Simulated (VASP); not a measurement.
Level of theory: PBE GGA, VASP's PBE PAW potentials (set 64) (plane waves; VASP).

The input files of a VASP run:

KPOINTS:
```
Regular mesh
0
Gamma
  12 12 1
0 0 0
```

File POSCAR:
```
Rh(111) slab
1.0
  2.7080520098   0.0000000000   0.0000000000
 -1.3540260049   2.3452413755   0.0000000000
  0.0000000000   0.0000000000  26.1730626637
Rh
5
direct
  0.6666670000   0.3333330000   0.3310390000
  0.3333330000   0.6666670000   0.4155190000
  0.0000000000   0.0000000000   0.5000000000
  0.6666670000   0.3333330000   0.5844810000
  0.3333330000   0.6666670000   0.6689610000
```

**INCAR**
```
! general
SYSTEM   =  Rh(111) slab
PREC     =  Normal
ENCUT    =  400
LREAL    =  .FALSE.
LASPH    =  .TRUE.

! electronic loop
EDIFF    =  1E-5
NELM     =  100
NELMIN   =  4
ALGO     =  Normal
LMAXMIX  =  4

! smearing
ISMEAR   =  1
SIGMA    =  0.1

! functional
GGA      =  PE

! ions
IBRION   =  2
NSW      =  50
ISIF     =  2
EDIFFG   =  -0.03

! output
LWAVE    =  .TRUE.
LCHARG   =  .FALSE.

! other
LDIPOL   =  .TRUE.
IDIPOL   =  3
DIPOL    =  0.5 0.5 0.5
```

POTCAR, in this order: Rh_pv (PBE.64 set). Program: vasp_std.

Output of the run:

File OSZICAR:
```
       N       E                     dE             d eps       ncg     rms          rms(c)
DAV:   1     0.696071338577E+03    0.69607E+03   -0.43836E+04  2198   0.136E+03
DAV:   2    -0.165601445262E+02   -0.71263E+03   -0.69543E+03  1915   0.444E+02
DAV:   3    -0.365031075121E+02   -0.19943E+02   -0.18951E+02  1956   0.783E+01
DAV:   4    -0.370119840304E+02   -0.50888E+00   -0.50652E+00  1958   0.108E+01
DAV:   5    -0.370295042296E+02   -0.17520E-01   -0.17507E-01  2155   0.166E+00    0.196E+01
DAV:   6    -0.350541798219E+02    0.19753E+01   -0.92837E+00  1835   0.197E+01    0.871E+00
DAV:   7    -0.502780362487E+02   -0.15224E+02   -0.68022E+01  1958   0.705E+01    0.354E+01
DAV:   8    -0.365955676320E+02    0.13682E+02   -0.21760E+01  2002   0.202E+01    0.147E+01
DAV:   9    -0.353070762227E+02    0.12885E+01   -0.52761E+00  1898   0.154E+01    0.926E+00
DAV:  10    -0.348332759232E+02    0.47380E+00   -0.50502E+00  1872   0.887E+00    0.464E+00
DAV:  11    -0.346807881935E+02    0.15249E+00   -0.61525E-01  1886   0.543E+00    0.968E-01
DAV:  12    -0.346745353739E+02    0.62528E-02   -0.21855E-02  1856   0.105E+00    0.646E-01
DAV:  13    -0.346791535946E+02   -0.46182E-02   -0.21352E-02  1940   0.104E+00    0.813E-01
DAV:  14    -0.346773209656E+02    0.18326E-02   -0.17399E-03  1882   0.280E-01    0.633E-01
DAV:  15    -0.346744014347E+02    0.29195E-02   -0.30997E-03  1957   0.423E-01    0.324E-01
DAV:  16    -0.346737539289E+02    0.64751E-03   -0.71927E-04  1833   0.187E-01    0.196E-01
DAV:  17    -0.346734407162E+02    0.31321E-03   -0.59816E-04  1683   0.162E-01    0.723E-02
DAV:  18    -0.346735395183E+02   -0.98802E-04   -0.47246E-04  1774   0.148E-01    0.559E-02
DAV:  19    -0.346736134954E+02   -0.73977E-04   -0.33680E-05  1259   0.379E-02    0.664E-02
DAV:  20    -0.346736432597E+02   -0.29764E-04   -0.16015E-05  1061   0.273E-02    0.459E-02
DAV:  21    -0.346736516038E+02   -0.83441E-05   -0.24927E-05  1041   0.331E-02
   1 F= -.34673652E+02 E0= -.34674684E+02  d E =-.346737E+02
       N       E                     dE             d eps       ncg     rms          rms(c)
DAV:   1    -0.346352841345E+02    0.38359E-01   -0.51767E+00  2067   0.287E+01    0.446E-01
DAV:   2    -0.347052817547E+02   -0.69998E-01   -0.59984E-01  1748   0.531E+00    0.175E+00
DAV:   3    -0.346835224303E+02    0.21759E-01   -0.10530E-01  1823   0.227E+00    0.301E-01
DAV:   4    -0.346832461466E+02    0.27628E-03   -0.81786E-03  1859   0.572E-01    0.356E-01
DAV:   5    -0.346834703753E+02   -0.22423E-03   -0.60839E-03  1827   0.722E-01    0.347E-01
DAV:   6    -0.346824146928E+02    0.10557E-02   -0.27629E-03  1839   0.426E-01    0.809E-02
DAV:   7    -0.346823975199E+02    0.17173E-04   -0.19333E-04  1979   0.109E-01    0.285E-02
DAV:   8    -0.346823978978E+02   -0.37798E-06   -0.17238E-05  1088   0.323E-02
   2 F= -.34682398E+02 E0= -.34683396E+02  d E =-.874629E-02
       N       E                     dE             d eps       ncg     rms          rms(c)
DAV:   1    -0.346779547071E+02    0.44428E-02   -0.55876E-01  2075   0.941E+00    0.149E-01
DAV:   2    -0.346853026938E+02   -0.73480E-02   -0.63150E-02  1743   0.174E+00    0.556E-01
DAV:   3    -0.346831169503E+02    0.21857E-02   -0.10096E-02  1818   0.720E-01    0.104E-01
DAV:   4    -0.346830863813E+02    0.30569E-04   -0.92950E-04  1851   0.195E-01    0.117E-01
DAV:   5    -0.346831161310E+02   -0.29750E-04   -0.67118E-04  1819   0.242E-01    0.115E-01
DAV:   6    -0.346830059274E+02    0.11020E-03   -0.33574E-04  1687   0.153E-01    0.203E-02
DAV:   7    -0.346830071875E+02   -0.12601E-05   -0.16262E-05  1080   0.321E-02
   3 F= -.34683007E+02 E0= -.34683967E+02  d E =-.935558E-02
       N       E                     dE             d eps       ncg     rms          rms(c)
DAV:   1    -0.346786240108E+02    0.43819E-02   -0.65587E-01  2091   0.103E+01    0.168E-01
DAV:   2    -0.346855372614E+02   -0.69133E-02   -0.65864E-02  1720   0.180E+00    0.405E-01
DAV:   3    -0.346854368600E+02    0.10040E-03   -0.14746E-02  1909   0.836E-01    0.327E-01
DAV:   4    -0.346844204738E+02    0.10164E-02   -0.33664E-03  1894   0.381E-01    0.562E-02
DAV:   5    -0.346844601694E+02   -0.39696E-04   -0.35644E-04  1867   0.173E-01    0.728E-02
DAV:   6    -0.346844246471E+02    0.35522E-04   -0.23577E-04  1806   0.149E-01    0.396E-02
DAV:   7    -0.346844210161E+02    0.36310E-05   -0.25444E-05  1051   0.373E-02
   4 F= -.34684421E+02 E0= -.34685416E+02  d E =-.141383E-02
       N       E                     dE             d eps       ncg     rms          rms(c)
DAV:   1    -0.346341601342E+02    0.50265E-01   -0.58971E+00  2091   0.309E+01    0.513E-01
DAV:   2    -0.346993735103E+02   -0.65213E-01   -0.61218E-01  1730   0.546E+00    0.133E+00
DAV:   3    -0.346954595077E+02    0.39140E-02   -0.14699E-01  1909   0.274E+00    0.926E-01
DAV:   4    -0.346869991128E+02    0.84604E-02   -0.27262E-02  1934   0.105E+00    0.152E-01
DAV:   5    -0.346871901659E+02   -0.19105E-03   -0.18691E-03  1877   0.376E-01    0.170E-01
DAV:   6    -0.346870098925E+02    0.18027E-03   -0.16238E-03  1814   0.409E-01    0.112E-01
DAV:   7    -0.346869610998E+02    0.48793E-04   -0.17055E-04  1887   0.122E-01    0.484E-02
DAV:   8    -0.346869458928E+02    0.15207E-04   -0.76626E-05  1200   0.500E-02    0.517E-03
DAV:   9    -0.346869465155E+02   -0.62268E-06   -0.45916E-06   873   0.176E-02
   5 F= -.34686947E+02 E0= -.34688010E+02  d E =-.393933E-02
```

### OUTCAR
```
------------------------ aborting loop because EDIFF is reached ----------------------------------------
  FORCE on cell =-STRESS in cart. coord.  units (eV):
  Direction    XX          YY          ZZ          XY          YZ          ZX
  --------------------------------------------------------------------------------------
  Total       -2.8757550     -2.8757539     -0.8665974      0.0000000     -0.0000000      0.0000000
  in kB      -27.7180946    -27.7180837     -8.3527382      0.0000000     -0.0000000      0.0000000
  external PRESSURE =     -21.2629722 kB  Pullay stress =       0.0000000 kB
  volume of cell :      166.23
      direct lattice vectors                 reciprocal lattice vectors
     2.708052010  0.000000000  0.000000000     0.369269126  0.213197671  0.000000000
    -1.354026005  2.345241376  0.000000000     0.000000000  0.426395343  0.000000000
     0.000000000  0.000000000 26.173062664     0.000000000  0.000000000  0.038207221
 POSITION                                       TOTAL-FORCE (eV/Angst)
 -----------------------------------------------------------------------------------
      1.35403      0.78175      8.70528         0.000000      0.000000      0.018050
     -0.00000      1.56350     10.87657         0.000000     -0.000000      0.028436
      0.00000      0.00000     13.08653        -0.000000      0.000000      0.000000
      1.35403      0.78175     15.29650        -0.000000      0.000000     -0.028436
     -0.00000      1.56350     17.46778        -0.000000     -0.000000     -0.018050
 -----------------------------------------------------------------------------------
    total drift:                                0.000000      0.000000      0.000000
  FREE ENERGIE OF THE ION-ELECTRON SYSTEM (eV)
  ---------------------------------------------------
  free  energy   TOTEN  =       -34.6869465155 eV

  energy  without entropy=      -34.6901377712  energy(sigma->0) =      -34.68801027

 reached required accuracy - stopping structural energy minimisation
```
(Selected blocks of OUTCAR.)

**CONTCAR**
```
Rh(111) slab
   1.00000000000000
     2.7080520097999998    0.0000000000000000    0.0000000000000000
    -1.3540260048999999    2.3452413755000001    0.0000000000000000
     0.0000000000000000    0.0000000000000000   26.1730626637000015
  Rh
     5
Direct
     0.6666669999999968    0.3333330000000032    0.3326045169043833
     0.3333330000000032    0.6666669999999968    0.4155633474488527
     0.0000000000000000    0.0000000000000000    0.5000000000000000
     0.6666669999999968    0.3333330000000032    0.5844366525511472
     0.3333330000000032    0.6666669999999968    0.6673954830956168
```

The cell is a thin slab with vacuum, built from Rh (fcc): (111) face.
